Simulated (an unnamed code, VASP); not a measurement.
# Al2O3 (amorphous Al2O3): VASP beside the unnamed code, part 2 of 2

Wanted: the spread between two codes on one cell, functional and k mesh. Of the first pair: The structure shown is the start of the unnamed-code relaxation below; VASP solves that cell, so the two are compared at the walk's first step.

VASP 6.6.1 and the unnamed code.

So far. Step 3 (VASP: single point, revPBE, start cell, pair 1): The run ends at a pressure of 7.75 GPa, with forces up to 1.8 eV/Å.

**4. Side by side**

Known differences besides the potentials themselves: the cutoff is 420 eV in the unnamed code and 520 eV in VASP (PREC = Accurate, projectors in real space); the unnamed code makes its cores anew for this functional, VASP keeps those of its PBE data sets. Total energies have different zeros and are not compared.

Forces on 10 of the 155 atoms, those with the largest forces and the largest differences (eV/Å; atoms numbered as in POSCAR):

```tsv
atom	unnamed code x, y, z	VASP x, y, z
Al37	0.460, 0.135, -0.385	0.442, 0.100, -0.373
Al51	-0.775, 0.218, 0.637	-0.747, 0.202, 0.630
O63	-1.071, -0.607, 0.402	-1.070, -0.616, 0.406
O68	-0.506, -0.178, -1.081	-0.496, -0.185, -1.072
O71	1.571, -0.116, -0.780	1.575, -0.106, -0.764
O75	-1.131, -0.632, 0.140	-1.128, -0.643, 0.137
O122	-0.389, 0.057, -0.909	-0.363, 0.049, -0.928
O125	1.304, 0.123, -0.226	1.316, 0.113, -0.213
O137	-1.396, -0.236, 0.370	-1.393, -0.235, 0.344
O142	1.446, -0.040, 0.348	1.439, -0.032, 0.344
```

The forces differ by 9.3 meV/Å r.m.s., which is 2.3 % of the r.m.s. force of 0.410 eV/Å (both taken over all components).

**5. The unnamed code: relaxation, revPBE**

This run makes the geometry at which the two programs are then compared. The cell compared in this pair holds 1807.28 Å³, against 1750.13 Å³ for the pair before.

The structure compared here is the end of the unnamed-code relaxation.

This is the run of step 2 again, met here at its other cell.

**6. VASP: single point, revPBE, relaxed cell, pair 2**

The same cell, functional, mesh and smearing now go to VASP, with its own data sets.

Contents of INCAR:

```
SYSTEM = Al2O3
PREC = Accurate
ENCUT = 600
EDIFF = 1E-06
NELM = 120
ISMEAR = 0
SIGMA = 0.05
LREAL = Auto
ALGO = Normal
GGA = RE
NBANDS = 480
LORBIT = 11
LWAVE = .FALSE.
LCHARG = .FALSE.
ISIF = 2
LASPH = .TRUE.
GGA_COMPAT = .FALSE.
EFERMI = MIDGAP
```

Contents of POSCAR:

```
Al2O3
1.0
   12.2773210000      0.0837110000     -0.0545730000
    0.0837110000     12.0822950000     -0.1056590000
   -0.0545730000     -0.1056590000     12.1852120000
Al O
62 93
Direct
    0.5946300000      0.0454300000      0.4015400000
    0.3698200000      0.9944100000      0.2445500000
    0.9850400000      0.8903200000      0.6971700000
    0.0507900000      0.6662800000      0.5660100000
    0.3517700000      0.2358900000      0.1718600000
    0.2828300000      0.5980200000      0.3026700000
    0.2473800000      0.8968600000      0.6938400000
    0.1027300000      0.6037600000      0.0958100000
    0.5679400000      0.2934300000      0.1657700000
    0.7807200000      0.8754200000      0.3528000000
    0.4632800000      0.6747000000      0.9620500000
    0.0059400000      0.9344400000      0.3349700000
    0.8369200000      0.1202900000      0.7525800000
    0.2184500000      0.8559400000      0.3373300000
    0.8081000000      0.4825200000      0.8489700000
    0.2237200000      0.6428500000      0.7073800000
    0.9892500000      0.6828000000      0.3245900000
    0.2277500000      0.1063200000      0.3888700000
    0.2904100000      0.4484900000      0.4889000000
    0.8620800000      0.5249900000      0.1949100000
    0.9285300000      0.0538300000      0.1023900000
    0.6363900000      0.1732000000      0.5876200000
    0.6926900000      0.9746900000      0.9429000000
    0.4847000000      0.5894700000      0.7175900000
    0.1028200000      0.1172700000      0.7369500000
    0.7398100000      0.3638400000      0.6271100000
    0.5808800000      0.8241100000      0.5297300000
    0.0806700000      0.5339900000      0.8798000000
    0.8902200000      0.7126400000      0.8769000000
    0.4073700000      0.4834300000      0.1163500000
[... 119 atom lines left out ...]
    0.2615000000      0.8840800000      0.2015300000
    0.1953500000      0.1242900000      0.8496100000
    0.2801200000      0.3443100000      0.9116600000
    0.1479700000      0.2420100000      0.4122100000
    0.9836900000      0.8237800000      0.8331000000
    0.2871100000      0.8548400000      0.5596500000
```

Contents of KPOINTS:

```
Automatic mesh
0
Gamma
1 1 1
0 0 0
```

PAW data sets: Al and O (PBE family, release 64).

Started as:

```sh
export OMP_NUM_THREADS=4
mpirun -np 1 vasp_gam
```

Numbers of over 12 decimals in the logs are rounded to 6 here.

The program printed:

```text
[banner, memory and clock lines left out]
running    1 mpi-ranks, on    1 nodes
[...]
Offloading initialized ...    1 GPUs detected
[...]
[... a notice as in an earlier step ...]

 LDA part: xc-table for (Slater+PW92), standard interpolation
 POSCAR, INCAR and KPOINTS ok, starting setup
[...]
entering main loop
       N       E                     dE             d eps       ncg     rms          rms(c)
DAV:   1     0.691383714482E+04    0.69138E+04   -0.46735E+05   968   0.170E+03
DAV:   2    -0.607595646190E+03   -0.75214E+04   -0.72451E+04  1200   0.375E+02
DAV:   3    -0.124452133647E+04   -0.63693E+03   -0.63211E+03  1136   0.114E+02
DAV:   4    -0.125699069697E+04   -0.12469E+02   -0.12419E+02  1128   0.175E+01
[...]
DAV:  17    -0.109484366296E+04    0.14483E-05   -0.67737E-05  1152   0.165E-02    0.171E-02
DAV:  18    -0.109484365975E+04    0.32172E-05   -0.12521E-05  1128   0.768E-03    0.863E-03
DAV:  19    -0.109484366006E+04   -0.31693E-06   -0.52390E-06  1048   0.413E-03
   1 F= -.10948437E+04 E0= -.10948437E+04  d E =0.000000E+00
```

From OUTCAR (step 6):

```text
  FREE ENERGIE OF THE ION-ELECTRON SYSTEM (eV)
  ---------------------------------------------------
  free  energy   TOTEN  =     -1094.8436600642 eV

  energy  without entropy=    -1094.8436600642  energy(sigma->0) =    -1094.84366006

[... 1 part as in an earlier step ...]

[... 1 further part left out ...]
[key lines of the parts left out:]
E-fermi :   5.3112
```

The run ends at a pressure of -0.65 GPa, with forces up to 0.033 eV/Å.

**7. Comparison**

What differs besides the data sets and the points named for the pairs above, as far as they apply: the cutoff is 420 eV in the unnamed code and 600 eV in VASP (PREC = Accurate, projectors in real space). Total energies have different zeros and are not compared.

The two programs side by side:

```tsv
quantity	unnamed code	VASP	difference
pressure (GPa)	0.01	-0.65	+0.66
gap on the k mesh (eV)	3.338	3.327	+0.011
```

The largest component of a force difference here is 28 meV/Å. A gap on the mesh is an upper bound, since the band edges may lie between its points.

**8. Summary of results**

* r.m.s. force difference (single point, revPBE, start cell, pair 1): 2.3 % of the r.m.s. force
* difference in gap on the k mesh (single point, revPBE, relaxed cell, pair 2): 0.011 eV
* r.m.s. force difference (single point, revPBE, relaxed cell, pair 2): 9.0 meV/Å
* difference in pressure (single point, revPBE, relaxed cell, pair 2): 0.66 GPa

The r.m.s. force difference is 2.3 % of the r.m.s. force (single point, revPBE, start cell, pair 1), within the 3 % picked in this series as the mark of a large difference. Such differences can come from data sets, numerical settings and the points named under the comparisons, not from the functional's error against experiment.

[Lines on the potential files, build, host, timing and source positions are cut from VASP's logs without a mark.]

[Logs are printed without paths, hosts, clocks, repeated set-up lines and the standing remarks that a program may print on its own settings, such as how far it seeks lower states.]

[Hosts, paths, dates, database ids (printed as entryN), source tags and the programs' standing remarks are cut or masked in the printed files.]

[VASP runs that did not converge can be left out without a line of their own.]
